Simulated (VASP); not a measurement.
# CrFeO3 (R32) in VASP: single point with PBE+U

Aim: the single point of CrFeO3 with PBE+U.

All numbers are computed with VASP 6.6.1; they aren't measurements. Logs are shortened: lines on timing, memory, paths and dates and some standing lists are left out, and cuts for length are marked.

### 1 The cell of the first run

It takes space group R32 (No. 155, trigonal). Conventional cell: a = 5.094 Å, b = 5.094 Å, c = 13.846 Å, α = 90.00°, β = 90.00°, γ = 120.00°. Cr (site symmetry 3) has 6 O at 1.99 to 2.05 Å within 2.6 Å. Within 2.7 Å of Fe (site symmetry 3) lie 6 O at 2.01 to 2.12 Å. O (site symmetry 2) has 2 Fe at 2.01 Å and 2 Cr at 2.05 Å and 12 O at 2.61 to 3.12 Å within 3.2 Å. O (site symmetry 2) has 2 Cr at 1.99 Å and 2 Fe at 2.12 Å within 2.6 Å.

### 2 Single point, PBE+U, collinear spin, ferrimagnetic start

INCAR

```
ALGO = Normal ; EDIFF = 1E-6
ENCUT = 600 ; GGA = PE
GGA_COMPAT = False ; ISIF = 2
ISMEAR = 0 ; ISPIN = 2
LASPH = True ; LCHARG = False
LDAU = True ; LDAUJ = 0 0 0
LDAUL = 2 2 -1 ; LDAUPRINT = 1
LDAUTYPE = 2 ; LDAUU = 3.7 5.3 0
LMAXMIX = 4 ; LORBIT = 11
LREAL = False ; LWAVE = False
MAGMOM = -2.68 -2.68 4.33 4.33 0.24 0.24 0.24 0.22 0.22 0.22 ; NBANDS = 53
NELM = 200 ; PREC = Accurate
SIGMA = 0.02
```

KPOINTS

```
k-points
0
Gamma
  3 3 3
```

POSCAR

```
CrFeO3
1.0
    2.5467849155      1.4703869565      4.6153447830
   -2.5467849155      1.4703869565      4.6153447830
    0.0000000000     -2.9407739130      4.6153447830
Cr Fe O
2 2 6
Direct
    0.3499529536      0.3499529536      0.3499529536
    0.1500470464      0.1500470464      0.1500470464
    0.6476502100      0.6476502100      0.6476502100
    0.8523497900      0.8523497900      0.8523497900
    0.5462431260      0.9537568740      0.2500000000
    0.2500000000      0.5462431260      0.9537568740
    0.9537568740      0.2500000000      0.5462431260
    0.4411058276      0.0588941724      0.7500000000
    0.7500000000      0.4411058276      0.0588941724
    0.0588941724      0.7500000000      0.4411058276
```

Potentials or basis: VASP PAW PBE potentials, release 64 (Cr_pv, Fe, O).

Command:

```
> cat potpaw_PBE.64/Cr_pv/POTCAR potpaw_PBE.64/Fe/POTCAR potpaw_PBE.64/O/POTCAR > POTCAR
> mpirun -np 1 vasp_std > vasp.out
```

OUTCAR:

```text
EDIFF = 1E-6
   ENCUT = 600
   GGA = PE
   ISIF = 2
   ISMEAR = 0
   ISPIN = 2
   LASPH = True
   LORBIT = 11
   LREAL = False
   NELM = 200
   PREC = Accurate

 ion  position               nearest neighbor table
   1  0.350  0.350  0.350-   9 1.99   8 1.99  10 1.99   6 2.05   7 2.05   5 2.05   2 2.77   3 2.98
                             3 2.98   3 2.98
   2  0.150  0.150  0.150-  10 1.99   8 1.99   9 1.99   7 2.05   6 2.05   5 2.05   1 2.77   4 2.98
                             4 2.98   4 2.98
   3  0.648  0.648  0.648-   6 2.01   5 2.01   7 2.01   9 2.12  10 2.12   8 2.12   4 2.83   1 2.98
                             1 2.98   1 2.98
   4  0.852  0.852  0.852-   7 2.01   5 2.01   6 2.01   9 2.12  10 2.12   8 2.12   3 2.83   2 2.98
                             2 2.98   2 2.98
   5  0.546  0.954  0.250-   3 2.01   4 2.01   1 2.05   2 2.05
   6  0.250  0.546  0.954-   3 2.01   4 2.01   1 2.05   2 2.05
   7  0.954  0.250  0.546-   4 2.01   3 2.01   2 2.05   1 2.05
   8  0.441  0.059  0.750-   1 1.99   2 1.99   3 2.12   4 2.12
   9  0.750  0.441  0.059-   1 1.99   2 1.99   3 2.12   4 2.12
  10  0.059  0.750  0.441-   2 1.99   1 1.99   3 2.12   4 2.12

  LATTYP: Found a trigonal (rhomboedric) cell.
 ALAT       =     5.4726189958
 COS(alpha) =     0.5668641748

  Lattice vectors:

 A1 = (   2.5467849155,   1.4703869565,   4.6153447830)
 A2 = (  -2.5467849155,   1.4703869565,   4.6153447830)
 A3 = (   0.0000000000,  -2.9407739130,   4.6153447830)

Analysis of symmetry for initial positions (statically):
=====================================================================
 Subroutine PRICEL returns:
 Original cell was already a primitive cell.

 Routine SETGRP: Setting up the symmetry group for a
 trigonal (rhombohedral) supercell.

 Subroutine GETGRP returns: Found  6 space group operations
 (whereof  3 operations were pure point group operations)
 out of a pool of 12 trial point group operations.

The static configuration has the point symmetry C_3 .
 The point group associated with its full space group is D_3 .

Analysis of symmetry for dynamics (positions and initial velocities):
=====================================================================
 Subroutine PRICEL returns:
 Original cell was already a primitive cell.

 Routine SETGRP: Setting up the symmetry group for a
 trigonal (rhombohedral) supercell.

 Subroutine GETGRP returns: Found  6 space group operations
 (whereof  3 operations were pure point group operations)
 out of a pool of 12 trial point group operations.

The dynamic configuration has the point symmetry C_3 .
 The point group associated with its full space group is D_3 .
[... 299 lines left out ...]
 cond. band min:       6.3166001116   @ k =  -0.3333   0.3333   0.0000
 fundamental gap:      2.0175072596
 Fermi energy:         4.3898486623

 spin component 1

 k-point     1 :       0.0000    0.0000    0.0000
  band No.  band energies     occupation
      1     -36.4678      1.00000
      2     -36.4305      1.00000
      3     -36.4305      1.00000
      4     -36.4216      1.00000
      5     -36.4216      1.00000
      6     -36.3266      1.00000
[... 307 lines left out ...]
     49       9.7542      0.00000
     50      10.0481      0.00000
 Fermi energy:         4.3898486623

 spin component 2

 k-point     1 :       0.0000    0.0000    0.0000
  band No.  band energies     occupation
      1     -39.4375      1.00000
      2     -39.3917      1.00000
      3     -39.3917      1.00000
      4     -39.3854      1.00000
      5     -39.3854      1.00000
      6     -39.3141      1.00000
[... 307 lines left out ...]
     49       8.2891      0.00000
     50       8.5479      0.00000
 [bands above 50 left out]

------------------------ aborting loop because EDIFF is reached ----------------------------------------

  FORCE on cell =-STRESS in cart. coord.  units (eV):
  Direction    XX          YY          ZZ          XY          YZ          ZX
  --------------------------------------------------------------------------------------
  -------------------------------------------------------------------------------------
  Total       -1.1257258     -1.1257258     -0.8837397      0.0000000      0.0000000      0.0000000
  in kB      -17.3925757    -17.3925757    -13.6538665      0.0000000      0.0000000      0.0000000
  external PRESSURE =     -16.1463393 kB  Pullay stress =       0.0000000 kB

 VOLUME and BASIS-vectors are now :
 -----------------------------------------------------------------------------
  energy-cutoff  :      600.00
  volume of cell :      103.70
      direct lattice vectors                 reciprocal lattice vectors
     2.546784915  1.470386957  4.615344783     0.196325963  0.113348847  0.072222846
    -2.546784915  1.470386957  4.615344783    -0.196325963  0.113348847  0.072222846
     0.000000000 -2.940773913  4.615344783     0.000000000 -0.226697695  0.072222846

 POSITION                                       TOTAL-FORCE (eV/Angst)
 -----------------------------------------------------------------------------------
      0.00000      0.00000      4.84546         0.000000      0.000000      0.024600
      0.00000      0.00000      2.07756         0.000000      0.000000     -0.024600
      0.00000      0.00000      8.96739         0.000000      0.000000      0.176772
      0.00000      0.00000     11.80166         0.000000      0.000000     -0.176772
     -1.03785      1.47039      8.07685         0.456329      0.000000     -0.000000
     -0.75447     -1.63400      8.07685        -0.228164      0.395192     -0.000000
      1.79232      0.16361      8.07685        -0.228164     -0.395192     -0.000000
      0.97341     -1.47039      5.76918         0.351496      0.000000     -0.000000
      0.78669      1.57819      5.76918        -0.175748      0.304405     -0.000000
     -1.76010     -0.10781      5.76918        -0.175748     -0.304405     -0.000000
 -----------------------------------------------------------------------------------
    total drift:                                0.000000     -0.000000     -0.000000

  FREE ENERGIE OF THE ION-ELECTRON SYSTEM (eV)
  ---------------------------------------------------
  free  energy   TOTEN  =       -72.9099104407 eV

  energy  without entropy=      -72.9099104407  energy(sigma->0) =      -72.90991044

 total charge

# of ion       s       p       d       tot
------------------------------------------
    1        0.292   6.329   3.955  10.575
    2        0.292   6.329   3.955  10.575
    3        0.364   0.505   5.782   6.651
    4        0.364   0.505   5.782   6.651
    5        1.552   3.496   0.000   5.048
    6        1.552   3.496   0.000   5.048
    7        1.552   3.496   0.000   5.048
    8        1.553   3.479   0.000   5.032
    9        1.553   3.479   0.000   5.032
   10        1.553   3.479   0.000   5.032
--------------------------------------------------
tot         10.628  34.593  19.473  64.693

 magnetization (x)

# of ion       s       p       d       tot
------------------------------------------
    1       -0.019  -0.022  -2.837  -2.878
    2       -0.019  -0.022  -2.837  -2.878
    3        0.015   0.025   4.290   4.331
    4        0.015   0.025   4.290   4.331
    5        0.011   0.186   0.000   0.197
    6        0.011   0.186   0.000   0.197
    7        0.011   0.186   0.000   0.197
    8        0.011   0.169   0.000   0.180
    9        0.011   0.169   0.000   0.180
   10        0.011   0.169   0.000   0.180
--------------------------------------------------
tot          0.059   1.069   2.908   4.036
```

OSZICAR:

```text
N       E                     dE             d eps       ncg     rms          rms(c)
DAV:   1     0.108833479172E+04    0.10883E+04   -0.41217E+04  1280   0.185E+03
DAV:   2     0.865021454491E+02   -0.10018E+04   -0.92221E+03  1310   0.515E+02
DAV:   3    -0.811344206307E+02   -0.16764E+03   -0.15653E+03  1477   0.216E+02
DAV:   4    -0.911314529162E+02   -0.99970E+01   -0.99093E+01  1528   0.546E+01
DAV:   5    -0.914368695032E+02   -0.30542E+00   -0.30504E+00  1574   0.992E+00    0.444E+01
DAV:   6    -0.715708019045E+02    0.19866E+02   -0.13039E+02  1726   0.107E+02    0.538E+01
DAV:   7    -0.728482708332E+02   -0.12775E+01   -0.18717E+01  1526   0.413E+01    0.284E+01
DAV:   8    -0.729009495922E+02   -0.52679E-01   -0.41002E+00  1777   0.177E+01    0.166E+01
DAV:   9    -0.728521656378E+02    0.48784E-01   -0.61678E-01  1592   0.116E+01    0.127E+01
DAV:  10    -0.729122458348E+02   -0.60080E-01   -0.12064E-01  1632   0.308E+00    0.179E+00
DAV:  11    -0.729110626735E+02    0.11832E-02   -0.35773E-02  1528   0.254E+00    0.710E-01
DAV:  12    -0.729088868932E+02    0.21758E-02   -0.33923E-02  1600   0.222E+00    0.378E-01
DAV:  13    -0.729096065786E+02   -0.71969E-03   -0.48695E-03  1640   0.668E-01    0.224E-01
DAV:  14    -0.729097352028E+02   -0.12862E-03   -0.35660E-04  1512   0.176E-01    0.120E-01
DAV:  15    -0.729099080836E+02   -0.17288E-03   -0.40659E-04  1683   0.161E-01    0.813E-02
DAV:  16    -0.729099103433E+02   -0.22597E-05   -0.74791E-05  1568   0.677E-02    0.222E-02
DAV:  17    -0.729099104407E+02   -0.97440E-07   -0.72859E-06  1416   0.221E-02
   1 F= -.72909910E+02 E0= -.72909910E+02  d E =-.238379E-12  mag=     4.0000
```

stdout:

```text
POSCAR found type information on POSCAR CrFeO
 POSCAR found :  3 types and      10 ions
 scaLAPACK will be used
 LDA part: xc-table for (Slater+PW92), standard interpolation
 POSCAR, INCAR and KPOINTS ok, starting setup
 FFT: planning ... GRIDC
 FFT: planning ... GRID_SOFT
 FFT: planning ... GRID
 WAVECAR not read
 entering main loop
```

It used 170 s of CPU time on 1 thread of Intel Xeon 8481C, on a shared host.

What came out:

```yaml
Free_energy: -72.9099 eV
Pressure: -1.6 GPa
Largest_force: 0.456 eV/Å
Band_gap_on_the_k_mesh: 2.02 eV (least direct gap 2.12 eV)
Net_moment: 4.00 μB per cell
Site_moments: Cr -2.88; Fe +4.33; O +0.20, +0.18 (each value once) μB
Valence_electrons_inside_the_program's_atomic_spheres: Cr 10.57; Fe 6.65; O 5.05, 5.03 (each value once)
```

Forces in eV/Å, atoms in the order of the input:
```
Cr   0.000  0.000  0.025
Cr   0.000  0.000 -0.025
Fe   0.000  0.000  0.177
Fe   0.000  0.000 -0.177
O    0.456  0.000  0.000
O   -0.228  0.395  0.000
O   -0.228 -0.395  0.000
O    0.351  0.000  0.000
O   -0.176  0.304  0.000
O   -0.176 -0.304  0.000
```

Eigenvalues of the final occupation matrices:
```csv
site,spin,trace,eigenvalues
site 1 d,1,0.57,0.05 0.05 0.06 0.21 0.21
site 1 d,2,3.41,0.30 0.30 0.94 0.94 0.94
site 2 d,1,0.57,0.05 0.05 0.06 0.21 0.21
site 2 d,2,3.41,0.30 0.30 0.94 0.94 0.94
site 3 d,1,5.05,0.98 0.98 0.98 1.05 1.05
site 3 d,2,0.75,0.06 0.06 0.07 0.29 0.29
site 4 d,1,5.05,0.98 0.98 0.98 1.05 1.05
site 4 d,2,0.75,0.06 0.06 0.07 0.29 0.29
```

Caveat: the k points lie up to 0.50 Å⁻¹ apart. A k mesh can miss the band edges.
